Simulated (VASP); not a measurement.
# FeRe3 in VASP: further runs

The runs below take FeRe3 through single point, with PBE.

Program: VASP 6.6.1. These are calculated values, not measurements. Logs are shortened: lines on timing, memory, paths and dates and some standing lists are left out, and cuts for length are marked.

## 1. The cell of the first run

The cell holds a disordered packing, 16 atoms: a = 6.218 Å, b = 6.440 Å, c = 6.021 Å, α = 88.88°, β = 86.96°, γ = 93.01°.

## 2. Single point, PBE

Contents of INCAR:

```
PREC     = Accurate       # precision mode
ENCUT    = 520            # plane-wave cutoff, eV
EDIFF    = 1E-6           # SCF threshold, eV
ISMEAR   = -1             # smearing method
SIGMA    = 0.137          # smearing width, eV
LREAL    = F              # projectors in reciprocal space
LASPH    = T              # aspherical terms in the spheres
NELM     = 120            # most SCF steps
ALGO     = Normal         # electronic algorithm
ISIF     = 2              # what is computed and relaxed
LWAVE    = F              # write WAVECAR
LCHARG   = T              # write CHGCAR
GGA      = PE             # functional
LELF     = T              # ELF
LVHAR    = T            
ISYM     = 0            
NBANDS   = 72             # bands
GGA_COMPAT= F
```

Contents of KPOINTS:

```
Automatic mesh
0
Gamma
  1 1 1
  0.25 0.25 0.25
```

Contents of POSCAR:

```
FeRe3
1.0
    6.2136520000     -0.1672910000      0.1632020000
   -0.1672910000      6.4372920000      0.0632180000
    0.1632020000      0.0632180000      6.0181810000
Fe Re
4 12
Direct
    0.0167763727      0.9344215156      0.2435127496
    0.8192600569      0.1098949683      0.5204504119
    0.5824715368      0.4180368717      0.7529158770
    0.3339454559      0.6782664514     -0.0437554495
    0.3363357733      0.7246461548      0.5559817241
    0.1164762020      0.4398236912      0.3059396314
    0.2891838490      0.1766800332      0.0670836020
    0.8232524656      0.2175165080      0.0646880831
    0.3360839400      0.1388683263      0.5383253596
    0.6038315945      0.9458655055      0.8490483670
    0.0825285677      0.9307111226      0.8209690730
    0.8186903248      0.6752150965      0.5927233418
    0.8548033139      0.6464198729      0.0324500074
    0.0604535823      0.3512217269      0.7479915143
    0.5747607286      0.4388198628      0.2903240340
    0.5860799751      0.8676727095      0.2944622374
```

Potentials or basis: VASP PAW PBE potentials, release 64 (Fe, Re).

On the command line:

```bash
> cat potpaw_PBE.64/Fe/POTCAR potpaw_PBE.64/Re/POTCAR > POTCAR
> mpirun -np 1 vasp_std > vasp.out
```

OUTCAR:

```text
PREC = Accurate
   ENCUT = 520
   EDIFF = 1E-6
   ISMEAR = -1
   LREAL = F
   LASPH = T
   NELM = 120
   ISIF = 2
   GGA = PE
   ISYM = 0

 ion  position               nearest neighbor table
   1  0.017  0.934  0.244-   2 2.36   7 2.43  13 2.47   8 2.49  11 2.56  16 2.69  12 2.85   9 3.00
                             4 3.11   5 3.15
   2  0.819  0.110  0.520-   1 2.36  10 2.51  16 2.54  14 2.57  11 2.78   8 2.82  12 2.82   3 2.87
                             6 2.97   9 3.02  15 3.03   9 3.22
   3  0.582  0.418  0.753-  12 2.32   4 2.62   9 2.69  15 2.79   8 2.80  13 2.83   5 2.84   2 2.87
                             7 2.92  14 3.02  10 3.10  15 3.24  14 3.25
   4  0.334  0.678  0.956-  10 2.40   5 2.42  11 2.47   3 2.62   6 2.82  16 2.89  14 2.98  13 2.99
                            15 3.02   1 3.11   7 3.28
   5  0.336  0.725  0.556-  16 2.30   4 2.42  11 2.61   9 2.67   6 2.75   3 2.84  10 2.84  15 2.88
                            14 3.05  12 3.05   1 3.15  12 3.21
   6  0.116  0.440  0.306-   7 2.49  14 2.71  13 2.75   5 2.75   8 2.75   9 2.82   4 2.82  15 2.85
                            12 2.96   2 2.97  15 3.37
   7  0.289  0.177  0.067-   1 2.43   6 2.49  11 2.54  14 2.71  15 2.80  10 2.81   9 2.87   3 2.92
                             8 2.92  16 3.13   9 3.20   4 3.28   8 3.32
   8  0.823  0.218  0.065-  14 2.46   1 2.49  15 2.52  10 2.58   6 2.75  13 2.76   3 2.80   2 2.82
                            11 2.89  16 2.91   7 2.92   7 3.32
   9  0.336  0.139  0.538-  14 2.55  11 2.57   5 2.67   3 2.69  15 2.74  16 2.79   6 2.82   7 2.87
                            10 2.88   1 3.00   2 3.02   7 3.20   2 3.22
  10  0.604  0.946  0.849-   4 2.40   2 2.51   8 2.58  12 2.71  16 2.71  13 2.79   7 2.81   5 2.84
                             9 2.88  11 2.98   3 3.10  11 3.25  16 3.39
  11  0.083  0.931  0.821-   4 2.47  13 2.53   7 2.54   1 2.56   9 2.57   5 2.61  12 2.71  14 2.75
                             2 2.78   8 2.89  10 2.98  10 3.25
  12  0.819  0.675  0.593-   3 2.32  13 2.67  16 2.69  11 2.71  10 2.71  14 2.81   2 2.82  15 2.84
                             1 2.85   6 2.96   5 3.05   5 3.21  13 3.38
  13  0.855  0.646  0.032-   1 2.47  11 2.53  15 2.57  12 2.67  16 2.71   6 2.75   8 2.76  10 2.79
                             3 2.83  14 2.89   4 2.99  12 3.38
  14  0.060  0.351  0.748-   8 2.46   9 2.55   2 2.57   7 2.71   6 2.71  11 2.75  12 2.81  13 2.89
                             4 2.98   3 3.02   5 3.05   3 3.25
  15  0.575  0.439  0.290-   8 2.52  13 2.57   9 2.74  16 2.76   3 2.79   7 2.80  12 2.84   6 2.85
                             5 2.88   4 3.02   2 3.03   3 3.24   6 3.37
  16  0.586  0.868  0.294-   5 2.30   2 2.54  12 2.69   1 2.69  10 2.71  13 2.71  15 2.76   9 2.79
                             4 2.89   8 2.91   7 3.13  10 3.39

IMPORTANT INFORMATION: All symmetrisations will be switched off!
NOSYMM: (Re-)initialisation of all symmetry stuff for point group C_1.

----------------------------------------------------------------------------------------

                                     Primitive cell

  volume of cell :     240.3536

  direct lattice vectors                    reciprocal lattice vectors
     6.213652000 -0.167291000  0.163202000     0.161165842  0.004231702 -0.004414973
    -0.167291000  6.437292000  0.063218000     0.004231702  0.155471963 -0.001747912
     0.163202000  0.063218000  6.018181000    -0.004414973 -0.001747912  0.166301251

  length of vectors
     6.218045702  6.439775702  6.020725368     0.161281828  0.155539364  0.166369028

  position of ions in fractional coordinates (direct lattice)
     0.016776373  0.934421516  0.243512750
     0.819260057  0.109894968  0.520450412
     0.582471537  0.418036872  0.752915877
     0.333945456  0.678266451  0.956244551
     0.336335773  0.724646155  0.555981724
     0.116476202  0.439823691  0.305939631
[... 8 lines left out ...]
     0.574760729  0.438819863  0.290324034
     0.586079975  0.867672709  0.294462237

  ion indices of the primitive-cell ions
   primitive index   ion index
                 1           1
                 2           2
                 3           3
                 4           4
                 5           5
                 6           6
[... 8 lines left out ...]
                15          15
                16          16

----------------------------------------------------------------------------------------

 KPOINTS: Automatic mesh

Automatic generation of k-mesh.
 Grid dimensions read from file:
 generate k-points for:    1    1    1

 Generating k-lattice:

  Cartesian coordinates                     Fractional coordinates (reciprocal lattice)
     0.161165842  0.004231702 -0.004414973     1.000000000  0.000000000 -0.000000000
     0.004231702  0.155471963 -0.001747912    -0.000000000  1.000000000  0.000000000
    -0.004414973 -0.001747912  0.166301251    -0.000000000  0.000000000  1.000000000

  Length of vectors
[... 20 lines left out ...]
   NGXF,Y,Z  is equivalent  to a cutoff of  25.67, 24.78, 26.51 a.u.
 SYSTEM =  unknown system
   PREC   = accura    normal or accurate (medium, high low for compatibility)
   ISTART =      0    job   : 0-new  1-cont  2-samecut
   ICHARG =      2    charge: 1-file 2-atom 10-const
   ISPIN  =      1    spin polarized calculation?
   LNONCOLLINEAR =      F non collinear calculations
   LSORBIT =      F    spin-orbit coupling
   LASPH  =      T    aspherical Exc in radial PAW
   ENCUT  =  520.0 eV  38.22 Ry    6.18 a.u.  11.56 11.97 11.19*2*pi/ulx,y,z
   NELM   =    120;   NELMIN=  2; NELMDL= -5     # of ELM steps
   EDIFF  = 0.1E-05   stopping-criterion for ELM
   LREAL  =      F    real-space projection
   EDIFFG = 0.1E-04   stopping-criterion for IOM
   NSW    =      0    number of steps for IOM
   IBRION =     -1    ionic relax: 0-MD 1-quasi-New 2-CG
   NFREE  =      0    steps in history (QN), initial steepest desc. (CG)
   ISIF   =      2    stress and relaxation
   ISYM   =      0    0-nonsym 1-usesym 2-fastsym
   POTIM  = 0.5000    time-step for ionic-motion
   TEBEG  =    0.0;   TEEND  =   0.0 temperature during run
   PSTRESS=    0.0 pullay stress
   NELECT =     116.0000    total number of electrons
   NUPDOWN=      -1.0000    fix difference up-down
   EMIN   =  10.00;   EMAX   =-10.00  energy-range for DOS
   EFERMI =   0.00;   METHOD = LEGACY
   ISMEAR =    -1;   SIGMA  =   0.14  broadening in eV -4-tet -1-fermi 0-gaus
   EFERMI_NEDOS =   21; number of points for ismear=-14 and -15
   IALGO  =     38    algorithm
   IMIX   =      4    mixing-type and parameters
     AMIX     =   0.40;   BMIX     =  1.00
     AMIX_MAG =   1.60;   BMIX_MAG =  1.00
  volume/ion in A,a.u.               =      15.02       101.37
  Fermi-wavevector in a.u.,A,eV,Ry     =   1.284135  2.426663 22.436036  1.649002
  Thomas-Fermi vector in A             =   2.416346
   LORBIT       =      0    0 simple, 1 ext, 2 COOP (PROOUT), +10 PAW based schemes
   GGA     = PE    functional components
   LHFCALC =     F    Hartree Fock is set to
   AEXX    =    0.0000 exact exchange contribution
   IVDW    =     0    specifies the selected vdW correction
   LEPSILON=     F    determine dielectric tensor
   LRPA    =     F    only Hartree local field effects (RPA)
 non-spin polarized calculation
  energy-cutoff  :      520.00
  volume of cell :      240.35
 maximum number of plane-waves:      6471
 NGX is ok and might be reduce to    48
   NGX = 23   NGY = 23   NGZ = 23

 number of electron     116.0000003 magnetization

 Free energy of the ion-electron system (eV)
  ---------------------------------------------------
  ext. energy  EPLUGINS =         0.00000000
  ---------------------------------------------------
  free energy    TOTEN  =      -175.56092025 eV

  energy without entropy =     -174.52262016  energy(sigma->0) =     -175.04177020

 E-fermi :   6.8455     XC(G=0): -13.1057

 val. band max:        6.7666049890   @ k =   0.2500   0.2500   0.2500
 cond. band min:       6.8734172051   @ k =   0.2500   0.2500   0.2500
 fundamental gap:      0.1068122161
 Fermi energy:         6.8454706043

 k-point     1 :       0.2500    0.2500    0.2500
  band No.  band energies     occupation
      1      -1.5898      2.00000
      2       0.1958      2.00000
      3       0.4632      2.00000
      4       0.9356      2.00000
      5       1.0075      2.00000
      6       1.0715      2.00000
[... 62 lines left out ...]
     69       8.1144      0.00019
     70       8.2547      0.00007
 [bands above 70 left out]

------------------------ aborting loop because EDIFF is reached ----------------------------------------

  FORCE on cell =-STRESS in cart. coord.  units (eV):
  Direction    XX          YY          ZZ          XY          YZ          ZX
  --------------------------------------------------------------------------------------
  -------------------------------------------------------------------------------------
  Total      -18.0290437     -9.1148615     -1.0413490     11.6067197      1.4594168    -10.2955299
  in kB     -120.1801181    -60.7589146     -6.9415468     77.3694362      9.7283523    -68.6291527
  external PRESSURE =     -62.6268598 kB  Pullay stress =       0.0000000 kB

 VOLUME and BASIS-vectors are now :
 -----------------------------------------------------------------------------
  energy-cutoff  :      520.00
  volume of cell :      240.35
      direct lattice vectors                 reciprocal lattice vectors
     6.213652000 -0.167291000  0.163202000     0.161165842  0.004231702 -0.004414973
    -0.167291000  6.437292000  0.063218000     0.004231702  0.155471963 -0.001747912
     0.163202000  0.063218000  6.018181000    -0.004414973 -0.001747912  0.166301251

 POSITION                                       TOTAL-FORCE (eV/Angst)
 -----------------------------------------------------------------------------------
     -0.01234      6.02773      1.52731         1.873905     -1.328190      1.143175
      5.15715      0.60327      3.27282        -0.683374      1.058690     -0.275358
      3.67222      2.64118      4.65267        -0.925485     -1.235188     -0.045520
      2.11761      4.37079      5.85223        -0.762623     -1.742232      1.588784
      2.05938      4.64364      3.44670        -1.993332     -3.072999      1.597598
      0.70009      2.83113      1.88801        -0.272279      0.884780      0.982412
[... 8 lines left out ...]
      3.54533      2.74701      1.86877        -0.490952     -0.722970      0.879544
      3.54460      5.50603      1.92263         0.974239      2.441423     -2.845817
 -----------------------------------------------------------------------------------
    total drift:                                0.000354     -0.000781      0.002103

  FREE ENERGIE OF THE ION-ELECTRON SYSTEM (eV)
  ---------------------------------------------------
  free  energy   TOTEN  =      -175.5609202473 eV

  energy  without entropy=     -174.5226201608  energy(sigma->0) =     -175.04177020
```

It took 2.5 min on 1 thread of Intel Xeon 8481C, shared host; peak memory 0.32 GiB.

Results:

```yaml
Free_energy: -175.5609 eV
Pressure: -6.3 GPa
Largest_force: 3.996 eV/Å
```

Forces on the atoms (eV/Å):
```
Fe   1.874 -1.328  1.143
Fe  -0.683  1.059 -0.275
Fe  -0.925 -1.235 -0.046
Fe  -0.763 -1.742  1.589
Re  -1.993 -3.073  1.598
Re  -0.272  0.885  0.982
Re   2.360  0.180  0.565
Re  -0.627 -0.914  0.931
Re   1.180  0.789 -0.515
Re   0.212  0.361 -1.239
Re  -1.730  0.285 -1.925
Re   0.424  0.241 -1.726
Re  -0.087  0.040  0.970
Re   0.547  2.736 -0.085
Re  -0.491 -0.723  0.880
Re   0.974  2.441 -2.846
```

Stress tensor (GPa, compression positive):
```
-12.02   7.74  -6.86
  7.74  -6.08   0.97
 -6.86   0.97  -0.69
```

Caveat: the k points lie up to 1.05 Å⁻¹ apart, too coarse for converged energies, forces and pressures; the atoms stand as in a frame of molecular dynamics; spin-orbit coupling is left out, which moves the levels of the heavy elements; the run has no spin polarisation. Spin polarisation is off, so any magnetic state and its effect on volume and gap are missing.

## 3. Single point, PBE

Contents of INCAR:

```
PREC = Accurate ; ENCUT = 520
EDIFF = 1E-6 ; ISMEAR = -1
SIGMA = 0.343 ; LREAL = False
LASPH = True ; NELM = 120
ALGO = Normal ; ISIF = 2
LWAVE = False ; LCHARG = False
GGA = PE ; ISYM = 0
NBANDS = 72 ; GGA_COMPAT = False
```

KPOINTS is that of step 2.

Contents of POSCAR:

```
FeRe3
1.0
    6.2136520000     -0.1672910000      0.1632020000
   -0.1672910000      6.4372920000      0.0632180000
    0.1632020000      0.0632180000      6.0181810000
Fe Re
4 12
Direct
    0.1552538282      0.8914463993      0.3217405403
    0.8902596857      0.1195652570      0.6124515302
    0.6768374694      0.3754897574      0.8133696976
    0.3937893097      0.6431002284      0.0414035880
    0.3656920599      0.6403474445      0.5770588887
    0.0399319442      0.3675626199      0.3148840909
    0.3552448816      0.1888179292      0.0024538366
    0.9255619383      0.0848347640      0.0865265362
    0.3202186441      0.1966789168      0.5290277958
    0.5198102822      0.9107525585      0.8418555319
    0.1096750714      0.9122041130      0.7766682473
    0.8641271936      0.6916514344      0.4575825974
    0.8483521556      0.6688120776      0.0421880415
    0.0859200544      0.4488812019      0.8479275222
    0.6112386186      0.3946775189      0.2755905666
    0.5947119265      1.0073207423      0.3299882508
```

Potentials or basis: VASP PAW PBE potentials, release 64 (Fe, Re).

On the command line:

```bash
> cat potpaw_PBE.64/Fe/POTCAR potpaw_PBE.64/Re/POTCAR > POTCAR
> mpirun -np 1 vasp_std > vasp.out
```

It took 5.5 min on 1 thread of Intel Xeon (Emerald Rapids), shared host; peak memory 0.32 GiB.

It converged, with:

```yaml
Free_energy: -175.8310 eV
Pressure: 5.0 GPa
Largest_force: 6.025 eV/Å
```

Forces in eV/Å, atoms in the order of the input:
```
Fe   1.786  0.416 -0.625
Fe  -1.259  1.025 -0.815
Fe  -0.930  0.423 -0.271
Fe  -0.533 -2.233  1.537
Re   0.651 -0.768 -1.933
Re   1.482  3.003  0.246
Re  -1.482  2.875  1.787
Re  -2.723  0.792 -0.951
Re   0.176  0.794  2.153
Re   5.357 -0.145 -2.752
Re   0.819 -3.229 -0.652
Re  -1.554 -0.129  2.875
Re  -1.414  1.602  0.266
Re   0.330 -1.128 -1.758
Re   0.195  0.577  0.708
Re  -0.901 -3.876  0.186
```

Stress tensor (GPa, compression positive):
```
 8.16 -0.07 -5.89
-0.07  9.04  1.19
-5.89  1.19 -2.10
```

Levels at points of the mesh, in eV from the Fermi level:
| k point | band 57 | band 58 | band 59 | band 60 | band 61 | band 62 |
| --- | --- | --- | --- | --- | --- | --- |
| (0.25, 0.25, 0.25) | -0.18 | -0.12 | -0.02 | 0.13 | 0.18 | 0.28 |

Caveat: the k points lie up to 1.05 Å⁻¹ apart, too coarse for converged energies, forces and pressures; the atoms stand as in a frame of molecular dynamics; so wide a smearing shifts energies and pressures; spin-orbit coupling is left out, which moves the levels of the heavy elements; the run has no spin polarisation.

## 4. Single point, PBE

Contents of INCAR:

```
ALGO = Normal ; EDIFF = 1E-6
ENCUT = 520 ; GGA = PE
GGA_COMPAT = F ; ISIF = 2
ISMEAR = -1 ; ISYM = 0
LASPH = T ; LCHARG = F
LREAL = F ; LWAVE = F
NBANDS = 72 ; NELM = 120
PREC = Accurate ; SIGMA = 0.343
```

KPOINTS is that of step 3.

Contents of POSCAR:

```
FeRe3
1.0
    6.2136520000     -0.1672910000      0.1632020000
   -0.1672910000      6.4372920000      0.0632180000
    0.1632020000      0.0632180000      6.0181810000
Fe Re
4 12
Direct
   -0.0020071443      0.9490623764      0.3384412574
    0.8256856691      0.1803237817      0.5904163963
    0.5642639614      0.4271621165      0.8136449632
    0.2845533029      0.7382485120      0.0767339396
    0.3040406867      0.5965530211      0.6165851547
    0.0749414215      0.5202391891      0.3208809986
    0.2239575287      0.2217418507      0.0726539476
    0.8506886667      0.1571854509      0.1534991982
    0.2663094694      0.1822365722      0.5611400073
    0.5427324002      1.0300176172      0.8504394157
    0.0833800413      0.9003977162      0.7996095278
    0.7784397428      0.7125540035      0.5649146874
    0.7857954394      0.6908379049      0.0622637009
   -0.0081246647      0.3868752561      0.8025060199
    0.4858271374      0.4292027649      0.2597516923
    0.4568137151      0.9137174112      0.4035566064
```

On the command line:

```bash
> cat potpaw_PBE.64/Fe/POTCAR potpaw_PBE.64/Re/POTCAR > POTCAR
> mpirun -np 1 vasp_std > vasp.out
```

Wall time 4.7 min (1 thread of Intel Xeon (Emerald Rapids), shared host); peak memory 0.33 GiB.

It converged, with:

```yaml
Free_energy: -174.0173 eV
Pressure: 5.4 GPa
Largest_force: 6.551 eV/Å
```

Forces on the atoms (eV/Å):
```
Fe   3.447 -4.006  1.658
Fe  -2.052 -1.605 -2.260
Fe   0.655 -1.337  0.830
Fe   0.404  0.008 -0.503
Re   2.340  2.811  2.245
Re  -3.275 -1.390 -0.757
Re   2.745 -2.257 -1.717
Re  -5.835  2.504 -1.612
Re  -0.197  1.983  0.704
Re   0.819 -1.470  0.348
Re  -1.549 -0.071 -0.065
Re  -0.860 -0.667  1.004
Re  -1.210  0.284 -0.072
Re  -1.379  4.518  1.759
Re   3.865  1.196  0.815
Re   2.081 -0.501 -2.377
```

Stress tensor (GPa, compression positive):
```
 6.18  2.70  0.05
 2.70  6.46 -2.61
 0.05 -2.61  3.67
```

Levels at points of the mesh, in eV from the Fermi level:
```tsv
k point	band 56	band 57	band 58	band 59	band 60	band 61
(0.25, 0.25, 0.25)	-0.24	-0.18	-0.08	0.04	0.14	0.22
```

Caveat: the k points lie up to 1.05 Å⁻¹ apart, too coarse for converged energies, forces and pressures; the highest band is partly filled, so the run has too few bands; atoms lie so close that the PAW spheres overlap strongly, which falsifies energies and pressures; the atoms stand as in a frame of molecular dynamics; so wide a smearing shifts energies and pressures; spin-orbit coupling is left out, which moves the levels of the heavy elements; the run has no spin polarisation. Spin polarisation is off, so any magnetic state and its effect on volume and gap are missing.

## 5. Summary

```csv
cell,smearing,pressure (GPa),largest force (eV/Å)
"as given, atomic positions A",fermi-dirac 0.137 eV,-6.3,4.00
"as given, atomic positions B",fermi-dirac 0.343 eV,5.0,6.02
"as given, atomic positions C",fermi-dirac 0.343 eV,5.4,6.55
```

Alike in all rows: task single point; level PBE; potentials or basis VASP PAW PBE potentials, release 64 (Fe, Re); no spin polarisation; k mesh 1 × 1 × 1, shifted; cutoff (eV) 520.

Caveats: all runs use coarse meshes; the atoms stand as in a frame of molecular dynamics; spin-orbit coupling is left out, which moves the levels of the heavy elements; the run has no spin polarisation; so wide a smearing shifts energies and pressures (at least some runs); the highest band is partly filled, so the run has too few bands (at least some runs); atoms lie so close that the PAW spheres overlap strongly, which falsifies energies and pressures (at least some runs).

Total energies depend on the potentials used, so only differences within one code and one set of settings carry meaning.
